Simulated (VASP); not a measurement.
A 71-atom supercell of AlN (wurtzite) holds Si on the Al site with a neighbouring N vacancy in charge state +0. Its atoms are relaxed twice with PBE, with the total moment held at 0 (closed shell, no spin polarisation) and at 2 μB. The energies compared are single points at these PBE geometries, from HSE06 screened hybrid, VASP's PBE PAW potentials (set 64) (plane waves; VASP). Run with PREC = Normal, LREAL = Auto, ISYM = 0, EDIFF = 1E-5, 400 eV cut-off, 1×1×1 Γ-centred mesh, Gaussian smearing of 0.050 eV, potentials Al N Si.

The supercell is sampled at Γ alone, which is coarse: total energies, pressure and levels can be off, energies of defects by several tenths of an eV.

### Question
Which spin state lies lower, and by how much?

### Answer
The state with 0 μB lies lower, by 0.37 eV.

The cell is a supercell with a defect, built from AlN (wurtzite). The cell's shape comes from a PBE relaxation.
